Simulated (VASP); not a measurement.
Calculation: optB88-vdW, VASP's PBE PAW potentials (set 64) (plane waves; VASP).

A VASP calculation is set up with these files.

### POSCAR
```
TiS2 monolayer
1.0
  3.4106845889   0.0000000000   0.0000000000
 -1.7053422944   2.9537398709   0.0000000000
  0.0000000000   0.0000000000  18.9032613573
S Ti
2 1
Cartesian
  1.7053439998   0.9845789724   8.0226008298
 -0.0000017053   1.9691608985  10.8806605275
  0.0000000000   0.0000000000   9.4516306786
```

**INCAR**
```
AGGAC  =  0.0
ALGO  =  Normal
EDIFF  =  1E-5
EDIFFG  =  -0.03
ENCUT  =  400
GGA  =  BO
IBRION  =  2
ISIF  =  4
ISMEAR  =  1
LASPH  =  .True.
LCHARG  =  .False.
LMAXMIX  =  4
LREAL  =  .False.
LUSE_VDW  =  .True.
LWAVE  =  .True.
NELM  =  100
NELMIN  =  4
NSW  =  50
PARAM1  =  0.1833333333
PARAM2  =  0.22
PREC  =  Normal
SIGMA  =  0.1
SYSTEM  =  TiS2 monolayer
```

File KPOINTS:
```
Regular mesh
0
gamma
  18 18 1
```

POTCAR, in this order: S Ti_sv (PBE.64 set). Program: vasp_std.

What VASP printed:

OSZICAR:
```
       N       E                     dE             d eps       ncg     rms          rms(c)
DAV:   1     0.165196464989E+03    0.16520E+03   -0.10494E+04  1472   0.102E+03
DAV:   2     0.596547985838E+01   -0.15923E+03   -0.15721E+03  1544   0.272E+02
DAV:   3    -0.167182936875E+02   -0.22684E+02   -0.22334E+02  2088   0.916E+01
DAV:   4    -0.176794488741E+02   -0.96116E+00   -0.96087E+00  1688   0.185E+01
DAV:   5    -0.177472187562E+02   -0.67770E-01   -0.67769E-01  1872   0.368E+00    0.143E+01
DAV:   6    -0.150670808922E+02    0.26801E+01   -0.44967E+01  1696   0.525E+01    0.122E+01
DAV:   7    -0.142491646712E+02    0.81792E+00   -0.26887E+01  1712   0.373E+01    0.608E+00
DAV:   8    -0.139820955237E+02    0.26707E+00   -0.66292E+00  1480   0.197E+01    0.376E+00
DAV:   9    -0.138532898586E+02    0.12881E+00   -0.66471E-01  1464   0.650E+00    0.125E+00
DAV:  10    -0.138397412663E+02    0.13549E-01   -0.11415E-01  1680   0.233E+00    0.492E-01
DAV:  11    -0.138463642288E+02   -0.66230E-02   -0.40810E-02  1640   0.138E+00    0.646E-01
DAV:  12    -0.138388024381E+02    0.75618E-02   -0.52205E-02  1752   0.158E+00    0.521E-02
DAV:  13    -0.138389545585E+02   -0.15212E-03   -0.98085E-04  1336   0.265E-01    0.634E-02
DAV:  14    -0.138388119801E+02    0.14258E-03   -0.37779E-04  1544   0.110E-01    0.277E-02
DAV:  15    -0.138390543563E+02   -0.24238E-03   -0.26188E-04  1616   0.995E-02    0.308E-02
DAV:  16    -0.138393433616E+02   -0.28901E-03   -0.10864E-04  1312   0.611E-02    0.122E-02
DAV:  17    -0.138393842254E+02   -0.40864E-04   -0.54088E-05  1048   0.580E-02    0.578E-03
DAV:  18    -0.138393661110E+02    0.18114E-04   -0.56932E-05  1192   0.453E-02    0.501E-03
DAV:  19    -0.138391711251E+02    0.19499E-03   -0.30279E-05  1008   0.374E-02    0.295E-03
DAV:  20    -0.138389919868E+02    0.17914E-03   -0.38046E-05  1024   0.418E-02    0.180E-03
DAV:  21    -0.138389869221E+02    0.50647E-05   -0.18755E-05   960   0.366E-02
   1 F= -.13838987E+02 E0= -.13839054E+02  d E =-.138390E+02
       N       E                     dE             d eps       ncg     rms          rms(c)
DAV:   1    -0.138400968850E+02   -0.11049E-02   -0.49459E-02  1184   0.235E+00    0.168E-01
DAV:   2    -0.138400126816E+02    0.84203E-04   -0.81921E-03  1312   0.621E-01    0.154E-01
DAV:   3    -0.138395308494E+02    0.48183E-03   -0.32755E-03  1296   0.462E-01    0.803E-02
DAV:   4    -0.138394332403E+02    0.97609E-04   -0.25675E-04  1488   0.130E-01    0.337E-02
DAV:   5    -0.138393637758E+02    0.69464E-04   -0.12950E-04  1336   0.881E-02    0.785E-03
DAV:   6    -0.138393343436E+02    0.29432E-04   -0.32903E-05  1000   0.545E-02    0.516E-03
DAV:   7    -0.138393185205E+02    0.15823E-04   -0.15326E-05   952   0.320E-02    0.181E-03
DAV:   8    -0.138393398056E+02   -0.21285E-04   -0.14698E-05   952   0.334E-02    0.154E-03
DAV:   9    -0.138393686142E+02   -0.28809E-04   -0.23976E-05  1024   0.453E-02    0.797E-04
DAV:  10    -0.138393735719E+02   -0.49577E-05   -0.31592E-05  1232   0.370E-02
   2 F= -.13839374E+02 E0= -.13839462E+02  d E =-.386650E-03
```

### OUTCAR
```
------------------------ aborting loop because EDIFF is reached ----------------------------------------
  FORCE on cell =-STRESS in cart. coord.  units (eV):
  Direction    XX          YY          ZZ          XY          YZ          ZX
  --------------------------------------------------------------------------------------
  Total       -0.1039261     -0.1039261     -0.1351450     -0.0000000     -0.0000000      0.0000000
  in kB       -0.8743488     -0.8743491     -1.1369986     -0.0000000     -0.0000000      0.0000000
  external PRESSURE =      -0.9618989 kB  Pullay stress =       0.0000000 kB
  volume of cell :      190.44
      direct lattice vectors                 reciprocal lattice vectors
     3.413882091 -0.000000000  0.000000000     0.292921657  0.169118376  0.000000000
    -1.706941046  2.956508988  0.000000000     0.000000000  0.338236753  0.000000000
    -0.000000000 -0.000000000 18.867867691    -0.000000000 -0.000000000  0.053000160
  FREE ENERGIE OF THE ION-ELECTRON SYSTEM (eV)
  ---------------------------------------------------
  free  energy   TOTEN  =       -13.8393735719 eV

  energy  without entropy=      -13.8396385391  energy(sigma->0) =      -13.83946189

 reached required accuracy - stopping structural energy minimisation
```
(Selected blocks of OUTCAR.)

File CONTCAR:
```
TiS2 monolayer
   1.00000000000000
     3.4138820914095800   -0.0000000000001264    0.0000000000000000
    -1.7069410456548526    2.9565089880193787    0.0000000000000000
    -0.0000000000000000   -0.0000000000000000   18.8678676910072731
  S               Ti
     2     1
Direct
     0.6666669999999968    0.3333330000000032    0.4246034433314447
     0.3333330000000032    0.6666669999999968    0.5753965566685553
     0.0000000000000000    0.0000000000000000    0.5000000000000000
```

The cell is a sheet with vacuum, built from TiS2 (1T layered).
